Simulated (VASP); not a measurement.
All values below come from PBE GGA with D3 dispersion (Becke-Johnson damping), VASP's PBE PAW potentials (set 64) (plane waves; VASP).

Input for VASP

KPOINTS:
```
Automatic mesh
0
Gamma
7 7 7
0 0 0
```

POSCAR:
```
ZnCu2SnSe4
1.0
 -2.8356128818   2.8356128818   5.7030896149
  2.8356128818  -2.8356128818   5.7030896149
  2.8356128818   2.8356128818  -5.7030896149
Sn Se Cu Zn
1 4 2 1
direct
  0.5000000000   0.5000000000   0.0000000000
  0.6247716126   0.6247716126   0.5201893397
  0.3752283874   0.8954177271   0.0000000000
  0.1045822729   0.1045822729   0.4798106603
  0.8954177271   0.3752283874   0.0000000000
  0.7500000000   0.2500000000   0.5000000000
  0.2500000000   0.7500000000   0.5000000000
  0.0000000000   0.0000000000   0.0000000000
```

**INCAR**
```
ISIF = 3   ! ions, shape and volume
NELM = 100   ! most electronic steps
LCHARG = F
ALGO = Normal
IBRION = 2   ! conjugate gradients
SYSTEM = ZnCu2SnSe4
EDIFFG = -0.02   ! ionic stop
SIGMA = 0.1
LMAXMIX = 4   ! l cut-off of mixed one-centre charges
GGA = PE
IVDW = 12
EDIFF = 1E-6
ISMEAR = 1   ! Methfessel-Paxton
PREC = Accurate
LWAVE = F
NSW = 60
LREAL = F   ! projection in real space or not
LASPH = T   ! aspherical one-centre terms
ENCUT = 400   ! plane-wave cut-off (eV)
```

POTCAR, in this order: Sn_d Se Cu Zn (PBE.64 set). Program: vasp_std.

The resulting files:

OUTCAR:
```
 ion  position               nearest neighbor table
   1  0.500  0.500  0.000-   2 2.60   3 2.60   5 2.60   4 2.60
   2  0.625  0.625  0.520-   6 2.40   7 2.40   8 2.47   1 2.60
   3  0.375  0.895  0.000-   6 2.40   7 2.40   8 2.47   1 2.60
   4  0.105  0.105  0.480-   6 2.40   7 2.40   8 2.47   1 2.60
   5  0.895  0.375  0.000-   7 2.40   6 2.40   8 2.47   1 2.60
   6  0.750  0.250  0.500-   2 2.40   4 2.40   5 2.40   3 2.40
   7  0.250  0.750  0.500-   2 2.40   3 2.40   4 2.40   5 2.40
   8  0.000  0.000  0.000-   2 2.47   3 2.47   4 2.47   5 2.47
  LATTYP: Found a body centered tetragonal cell.
 ALAT       =     5.6712257636
 C/A-ratio  =     2.0112370245
 Subroutine PRICEL returns:
 Original cell was already a primitive cell.
 Subroutine GETGRP returns: Found  8 space group operations
The static configuration has the point symmetry D_2d.
The dynamic configuration has the point symmetry D_2d.
 Subroutine INISYM returns: Found  8 space group operations
 Subroutine IBZKPT returns following result:
 Found     40 irreducible k-points:

 Following reciprocal coordinates:
            Coordinates               Weight
  0.000000  0.000000  0.000000      1.000000
  0.142857 -0.000000  0.000000      8.000000
  0.285714 -0.000000  0.000000      8.000000
  0.428571 -0.000000  0.000000      8.000000
  0.142857  0.142857  0.000000      8.000000
  0.285714  0.142857  0.000000     16.000000
  0.428571  0.142857  0.000000     16.000000
 -0.428571  0.142857 -0.000000     16.000000
 -0.285714  0.142857 -0.000000     16.000000
 -0.142857  0.142857  0.000000      4.000000
  0.285714  0.285714  0.000000      8.000000
  0.428571  0.285714  0.000000     16.000000
 -0.428571  0.285714 -0.000000     16.000000
 -0.285714  0.285714  0.000000      4.000000
  0.428571  0.428571  0.000000      8.000000
 -0.428571  0.428571  0.000000      4.000000
  0.142857  0.142857  0.142857      8.000000
  0.285714  0.142857  0.142857     16.000000
 -0.142857  0.142857  0.142857      4.000000
  0.285714  0.285714  0.142857      8.000000
  0.428571  0.285714  0.142857      8.000000
 -0.285714  0.285714  0.142857      8.000000
 -0.142857  0.285714  0.142857      8.000000
 -0.428571  0.428571  0.142857      8.000000
 -0.285714  0.428571  0.142857     16.000000
 -0.142857  0.428571  0.142857      8.000000
 -0.428571 -0.428571  0.142857      8.000000
 -0.285714 -0.428571  0.142857     16.000000
 -0.142857 -0.428571  0.142857      8.000000
 -0.285714 -0.285714  0.142857      8.000000
 -0.142857 -0.285714  0.142857      8.000000
 -0.142857 -0.142857  0.142857      2.000000
 -0.285714  0.285714  0.285714      4.000000
 -0.428571  0.428571  0.285714      8.000000
 -0.285714  0.428571  0.285714      8.000000
 -0.428571 -0.428571  0.285714      8.000000
 -0.285714 -0.428571  0.285714      8.000000
 -0.285714 -0.285714  0.285714      2.000000
 -0.428571  0.428571  0.428571      4.000000
 -0.428571 -0.428571  0.428571      2.000000
   k-points           NKPTS =     40   k-points in BZ     NKDIM =     40   number of bands    NBANDS=     43
   number of dos      NEDOS =    301   number of ions     NIONS =      8
   total plane-waves  NPLWV = 110592
   dimension x,y,z NGX =    48 NGY =   48 NGZ =   48
   dimension x,y,z NGXF=    96 NGYF=   96 NGZF=   96
   ions per type =               1   4   2   1
   PREC   = accura    normal or accurate (medium, high low for compatibility)
   ISTART =      0    job   : 0-new  1-cont  2-samecut
   ICHARG =      2    charge: 1-file 2-atom 10-const
   ISPIN  =      1    spin polarized calculation?
   LNONCOLLINEAR =      F non collinear calculations
   LSORBIT =      F    spin-orbit coupling
...
```

File OSZICAR:
```
       N       E                     dE             d eps       ncg     rms          rms(c)
DAV:   1     0.639361407187E+03    0.63936E+03   -0.27570E+04  3440   0.171E+03
DAV:   2     0.728331329117E+02   -0.56653E+03   -0.55320E+03  3440   0.443E+02
DAV:   3    -0.245545594498E+02   -0.97388E+02   -0.95026E+02  4360   0.191E+02
DAV:   4    -0.310943358937E+02   -0.65398E+01   -0.64673E+01  4472   0.493E+01
DAV:   5    -0.313657084609E+02   -0.27137E+00   -0.27056E+00  4904   0.108E+01    0.128E+01
DAV:   6    -0.315136903944E+02   -0.14798E+00   -0.36686E+01  5165   0.973E+01    0.985E+00
DAV:   7    -0.293970386217E+02    0.21167E+01   -0.88235E+00  4448   0.727E+01    0.495E+00
DAV:   8    -0.296109167935E+02   -0.21388E+00   -0.44295E+00  5400   0.264E+01    0.345E+00
DAV:   9    -0.294925609925E+02    0.11836E+00   -0.13411E+00  4906   0.202E+01    0.708E-01
DAV:  10    -0.294892851883E+02    0.32758E-02   -0.99072E-02  5072   0.583E+00    0.205E-01
DAV:  11    -0.294905789577E+02   -0.12938E-02   -0.11594E-02  5365   0.127E+00    0.124E-01
DAV:  12    -0.294907331625E+02   -0.15420E-03   -0.24146E-03  5477   0.859E-01    0.518E-02
DAV:  13    -0.294906984034E+02    0.34759E-04   -0.31551E-04  5317   0.324E-01    0.199E-02
DAV:  14    -0.294907103930E+02   -0.11990E-04   -0.80006E-05  5005   0.589E-02    0.779E-03
DAV:  15    -0.294907120293E+02   -0.16362E-05   -0.57173E-06  4125   0.221E-02    0.355E-03
DAV:  16    -0.294907124908E+02   -0.46151E-06   -0.92578E-07  2480   0.585E-03
   1 F= -.32307859E+02 E0= -.32308093E+02  d E =-.323079E+02
```

File OUTCAR:
```
------------------------ aborting loop because EDIFF is reached ----------------------------------------
 Edisp (eV)   -2.81715
  FORCE on cell =-STRESS in cart. coord.  units (eV):
  Direction    XX          YY          ZZ          XY          YZ          ZX
  --------------------------------------------------------------------------------------
  Total       0.01671     0.01671    -0.15091     0.00000     0.00000     0.00000
  in kB       0.14600     0.14600    -1.31817     0.00000     0.00000     0.00000
  external pressure =       -0.34 kB  Pullay stress =        0.00 kB
  volume of cell :      183.43
      direct lattice vectors                 reciprocal lattice vectors
    -2.835612882  2.835612882  5.703089615     0.000000000  0.176328724  0.087671777
     2.835612882 -2.835612882  5.703089615     0.176328724  0.000000000  0.087671777
     2.835612882  2.835612882 -5.703089615     0.176328724  0.176328724  0.000000000
 POSITION                                       TOTAL-FORCE (eV/Angst)
 -----------------------------------------------------------------------------------
      0.00000      0.00000      5.70309        -0.000000     -0.000000      0.000000
      1.47506      1.47506      4.15957        -0.002860     -0.002860      0.001153
      1.47506     -1.47506      7.24661        -0.002860      0.002860     -0.001153
      1.36056      1.36056     -1.54352         0.002860      0.002860      0.001153
     -1.47506      1.47506      7.24661         0.002860     -0.002860     -0.001153
     -0.00000      2.83561      2.85154        -0.000000     -0.000000      0.000000
      2.83561     -0.00000      2.85154        -0.000000     -0.000000      0.000000
      0.00000      0.00000      0.00000        -0.000000     -0.000000      0.000000
 -----------------------------------------------------------------------------------
    total drift:                                0.000028      0.000028      0.000027
  FREE ENERGIE OF THE ION-ELECTRON SYSTEM (eV)
  ---------------------------------------------------
  free  energy   TOTEN  =       -32.3078592942 eV

  energy  without entropy=      -32.3085598007  energy(sigma->0) =      -32.30809280

 reached required accuracy - stopping structural energy minimisation
```
(Selected blocks of OUTCAR.)

The structure comes from a measured ZnCu2SnSe4 entry (I-42m) of the Crystallography Open Database, whose conditions weren't checked. It was relaxed first. The start is the result of an earlier pass.
